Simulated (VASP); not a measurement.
# YP (F-43m) in VASP: a series of runs

Aim: see how the results for YP move with the level of theory and the settings. Levels: PBEsol, PBE-based screened hybrid with 75 % exact exchange. Tasks: single point.

All numbers are computed with VASP 6.6.1; they aren't measurements. Logs are shortened: lines on timing, memory, paths and dates and some standing lists are left out, and cuts for length are marked.

## 1. The cell of the first run

Symmetry: F-43m, No. 216, cubic system. The conventional cell has a = 6.290 Å, b = 6.290 Å, c = 6.290 Å, α = 90.00°, β = 90.00°, γ = 90.00°. Y (site symmetry -43m) has 4 P at 2.72 Å within 3.6 Å. P (site symmetry -43m) has 4 Y at 2.72 Å within 3.6 Å.

## 2. Single point, PBEsol

INCAR reads:

```
SYSTEM = YP
ALGO     = Normal         ! electronic algorithm
EDIFF    = 1E-6           ! SCF threshold, eV
ENCUT    = 500            ! plane-wave cutoff, eV
GGA      = PS             ! functional
GGA_COMPAT= .False.      
ISIF     = 2              ! what is computed and relaxed
ISMEAR   = 1              ! smearing method
LASPH    = .True.         ! aspherical terms in the spheres
LCHARG   = .True.         ! write CHGCAR
LELF     = .True.         ! ELF
LREAL    = .False.        ! projectors in reciprocal space
LVHAR    = .True.       
LWAVE    = .False.        ! write WAVECAR
NBANDS   = 15             ! bands
NELM     = 120            ! most SCF steps
PREC     = Accurate       ! precision mode
SIGMA    = 0.05           ! smearing width, eV
```

KPOINTS reads:

```
k-points
0
Gamma
  6 6 6
  0 0 0
```

POSCAR reads:

```
YP
1.0
    0.0000000000      3.1448955515      3.1448955515
    3.1448955515      0.0000000000      3.1448955515
    3.1448955515      3.1448955515      0.0000000000
Y P
1 1
Direct
    0.0000000000      0.0000000000      0.0000000000
    0.2500000000      0.2500000000      0.2500000000
```

Potentials or basis: VASP PAW PBE potentials, release 64 (Y_sv, P).

Started as:

```
> cat potpaw_PBE.64/Y_sv/POTCAR potpaw_PBE.64/P/POTCAR > POTCAR
> mpirun -np 1 vasp_std > vasp.out
```

OUTCAR:

```text
SYSTEM = YP
   EDIFF = 1E-6
   ENCUT = 500
   GGA = PS
   ISIF = 2
   ISMEAR = 1
   LASPH = .True.
   LREAL = .False.
   NELM = 120
   PREC = Accurate

 ion  position               nearest neighbor table
   1  0.000  0.000  0.000-   2 2.72   2 2.72   2 2.72   2 2.72
   2  0.250  0.250  0.250-   1 2.72   1 2.72   1 2.72   1 2.72

  LATTYP: Found a face centered cubic cell.
 ALAT       =     6.2897911030

  Lattice vectors:

 A1 = (   0.0000000000,   3.1448955515,   3.1448955515)
 A2 = (   3.1448955515,   0.0000000000,   3.1448955515)
 A3 = (   3.1448955515,   3.1448955515,   0.0000000000)

Analysis of symmetry for initial positions (statically):
=====================================================================
 Subroutine PRICEL returns:
 Original cell was already a primitive cell.

 Routine SETGRP: Setting up the symmetry group for a
 face centered cubic supercell.

 Subroutine GETGRP returns: Found 24 space group operations
 (whereof 24 operations were pure point group operations)
 out of a pool of 48 trial point group operations.

The static configuration has the point symmetry T_d .

Analysis of symmetry for dynamics (positions and initial velocities):
=====================================================================
 Subroutine PRICEL returns:
 Original cell was already a primitive cell.

 Routine SETGRP: Setting up the symmetry group for a
 face centered cubic supercell.

 Subroutine GETGRP returns: Found 24 space group operations
 (whereof 24 operations were pure point group operations)
 out of a pool of 48 trial point group operations.

The dynamic configuration has the point symmetry T_d .

 Subroutine INISYM returns: Found 24 space group operations
 (whereof 24 operations are pure point group operations),
 and found     1 'primitive' translations

----------------------------------------------------------------------------------------

                                     Primitive cell

  volume of cell :      62.2083

  direct lattice vectors                    reciprocal lattice vectors
     0.000000000  3.144895551  3.144895551    -0.158987792  0.158987792  0.158987792
     3.144895551  0.000000000  3.144895551     0.158987792 -0.158987792  0.158987792
     3.144895551  3.144895551  0.000000000     0.158987792  0.158987792 -0.158987792

  length of vectors
     4.447553941  4.447553941  4.447553941     0.275374934  0.275374934  0.275374934

  position of ions in fractional coordinates (direct lattice)
     0.000000000  0.000000000  0.000000000
     0.250000000  0.250000000  0.250000000

  ion indices of the primitive-cell ions
[... 77 lines left out ...]
   NELECT =      16.0000    total number of electrons
   NUPDOWN=      -1.0000    fix difference up-down
   EMIN   =  10.00;   EMAX   =-10.00  energy-range for DOS
   EFERMI =   0.00;   METHOD = LEGACY
   ISMEAR =     1;   SIGMA  =   0.05  broadening in eV -4-tet -1-fermi 0-gaus
   EFERMI_NEDOS =   21; number of points for ismear=-14 and -15
   IALGO  =     38    algorithm
   IMIX   =      4    mixing-type and parameters
     AMIX     =   0.40;   BMIX     =  1.00
     AMIX_MAG =   1.60;   BMIX_MAG =  1.00
  volume/ion in A,a.u.               =      31.10       209.90
  Fermi-wavevector in a.u.,A,eV,Ry     =   1.041115  1.967422 14.747626  1.083920
  Thomas-Fermi vector in A             =   2.175721
   LORBIT       =      0    0 simple, 1 ext, 2 COOP (PROOUT), +10 PAW based schemes
   GGA     = PS    functional components
   LHFCALC =     F    Hartree Fock is set to
   AEXX    =    0.0000 exact exchange contribution
   IVDW    =     0    specifies the selected vdW correction
   LEPSILON=     F    determine dielectric tensor
   LRPA    =     F    only Hartree local field effects (RPA)
 non-spin polarized calculation
 Methfessel and Paxton  Order N= 1 SIGMA  =   0.05
  energy-cutoff  :      500.00
  volume of cell :       62.21
 maximum number of plane-waves:      1596
   NGX = 17   NGY = 17   NGZ = 17

 number of electron      16.0000001 magnetization

 Free energy of the ion-electron system (eV)
  ---------------------------------------------------
  ext. energy  EPLUGINS =         0.00000000
  ---------------------------------------------------
  free energy    TOTEN  =       -14.64812024 eV

  energy without entropy =      -14.64840701  energy(sigma->0) =      -14.64821583

 E-fermi :   1.3781     XC(G=0):  -8.6636

 val. band max:        1.3468837350   @ k =   0.5000   0.5000   0.0000
 cond. band min:       2.8952991050   @ k =   0.5000   0.5000   0.0000
 fundamental gap:      1.5484153701
 Fermi energy:         1.3780680975

 k-point     1 :       0.0000    0.0000    0.0000
  band No.  band energies     occupation
      1     -40.1810      2.00000
      2     -20.1773      2.00000
      3     -20.1773      2.00000
      4     -20.1773      2.00000
      5      -7.2064      2.00000
      6       0.5258      2.00000
      7       0.5258      2.00000
      8       0.5258      2.00000
      9       4.1823      0.00000
     10       4.6974      0.00000
     11       4.6974      0.00000
     12       8.2412      0.00000
     13       8.2412      0.00000
     14       8.2412      0.00000
[... 257 lines left out ...]
      2     -20.2602      2.00000
      3     -20.2202      2.00000
      4     -20.2091      2.00000
      5      -6.3439      2.00000
      6      -0.3020      2.00000
      7       0.7052      2.00000
      8       1.3200      2.06960
      9       2.9244      0.00000
     10       4.5425      0.00000
     11       5.5696      0.00000
     12       6.0820      0.00000
     13       7.0148      0.00000
     14       9.9845      0.00000
     15      10.5490      0.00000

------------------------ aborting loop because EDIFF is reached ----------------------------------------

  FORCE on cell =-STRESS in cart. coord.  units (eV):
  Direction    XX          YY          ZZ          XY          YZ          ZX
  --------------------------------------------------------------------------------------
  -------------------------------------------------------------------------------------
  Total       -0.6862065     -0.6862065     -0.6862065      0.0000000      0.0000000     -0.0000000
  in kB      -17.6732630    -17.6732630    -17.6732630      0.0000000      0.0000000     -0.0000000
  external PRESSURE =     -17.6732630 kB  Pullay stress =       0.0000000 kB

 VOLUME and BASIS-vectors are now :
 -----------------------------------------------------------------------------
  energy-cutoff  :      500.00
  volume of cell :       62.21
      direct lattice vectors                 reciprocal lattice vectors
     0.000000000  3.144895551  3.144895551    -0.158987792  0.158987792  0.158987792
     3.144895551  0.000000000  3.144895551     0.158987792 -0.158987792  0.158987792
     3.144895551  3.144895551  0.000000000     0.158987792  0.158987792 -0.158987792

 POSITION                                       TOTAL-FORCE (eV/Angst)
 -----------------------------------------------------------------------------------
      0.00000      0.00000      0.00000         0.000000      0.000000      0.000000
      1.57245      1.57245      1.57245        -0.000000     -0.000000     -0.000000
 -----------------------------------------------------------------------------------
    total drift:                                0.000000      0.000000      0.000000

  FREE ENERGIE OF THE ION-ELECTRON SYSTEM (eV)
  ---------------------------------------------------
  free  energy   TOTEN  =       -14.6481202360 eV

  energy  without entropy=      -14.6484070143  energy(sigma->0) =      -14.64821583
```

stdout:

```text
POSCAR found type information on POSCAR Y P
 POSCAR found :  2 types and       2 ions
 scaLAPACK will be used
 -----------------------------------------------------------------------------
|                                                                             |
|                                                                             |
|     You enforced a specific xc type in the INCAR file but a different       |
|     I HOPE YOU KNOW WHAT YOU ARE DOING!                                     |
|                                                                             |
 -----------------------------------------------------------------------------

 LDA part: xc-table for (Slater+PW92), standard interpolation
 POSCAR, INCAR and KPOINTS ok, starting setup
 FFT: planning ... GRIDC
 FFT: planning ... GRID_SOFT
 FFT: planning ... GRID
 WAVECAR not read
 entering main loop
```

It used 17 s of CPU time on 1 thread of Intel Xeon 8481C (shared host).

Results:

```
Free energy            : -14.6481 eV
Pressure               : -1.8 GPa
Band gap on the k mesh : 1.55 eV
```

Caveat: the structure was generated, so it needn't be the stable form of YP; the PAW data sets were made with another functional, which shifts forces and pressure a little.

## 3. Single point, PBE-based screened hybrid with 75 % exact exchange

POSCAR is that of step 2.

INCAR.step1 reads:

```
SYSTEM = YP
  PREC = Accurate
  ENCUT = 400
  EDIFF = 1E-5
  ISMEAR = 0
  SIGMA = 0.01
  LREAL = .False.
  LASPH = .True.
  NELM = 120
  ALGO = Normal
  ISIF = 2
  LWAVE = .True.
  LCHARG = .False.
  GGA = PE
  NBANDS = 15
  GGA_COMPAT = .False.
```

INCAR.step2 reads:

```
SYSTEM = YP
  PREC = Accurate
  ENCUT = 400
  EDIFF = 1E-6
  ISMEAR = 0
  SIGMA = 0.01
  LREAL = .False.
  LASPH = .True.
  NELM = 120
  ALGO = Normal
  ISIF = 2
  LWAVE = .False.
  LCHARG = .False.
  GGA = PE
  LHFCALC = .True.
  AEXX = 0.75
  HFSCREEN = 0.1
  PRECFOCK = Normal
  ISTART = 1
  NBANDS = 15
  GGA_COMPAT = .False.
```

KPOINTS reads:

```
regular mesh
0
Gamma
  4 4 4
  0 0 0
```

Potentials or basis: VASP PAW PBE potentials, release 64 (Y_sv, P).

Started as:

```
> cat potpaw_PBE.64/Y_sv/POTCAR potpaw_PBE.64/P/POTCAR > POTCAR
> cp INCAR.step1 INCAR
> mpirun -np 1 vasp_std > vasp.out
> cp INCAR.step2 INCAR
> mpirun -np 1 vasp_std > vasp.out
```

Run time: 6.3 min. Hardware: 1 thread of Intel Xeon (Emerald Rapids), shared host; peak memory 0.28 GiB.

Results (log left out):

* Free energy: -23.1743 eV
* Pressure: -1.1 GPa
* Band gap on the k mesh: 5.02 eV

Levels at points of the mesh, in eV from the valence-band top:
```csv
k point,band 5,band 6,band 7,band 8,band 9,band 10,band 11,band 12
"(0.00, 0.00, 0.00)",-11.47,-0.81,-0.81,-0.81,6.47,7.96,7.96,11.46
"(0.50, 0.00, 0.00)",-10.56,-2.21,-0.40,-0.40,7.68,8.27,8.27,9.16
"(0.50, 0.50, 0.00)",-10.26,-2.46,0.00,0.00,5.02,7.52,9.15,9.15
```

Caveat: the k points lie up to 0.43 Å⁻¹ apart; the structure was generated, so it needn't be the stable form of YP; the PAW data sets were made with another functional, which shifts forces and pressure a little. A k mesh can miss the band edges.

(Part 1 of 2 ends here.)
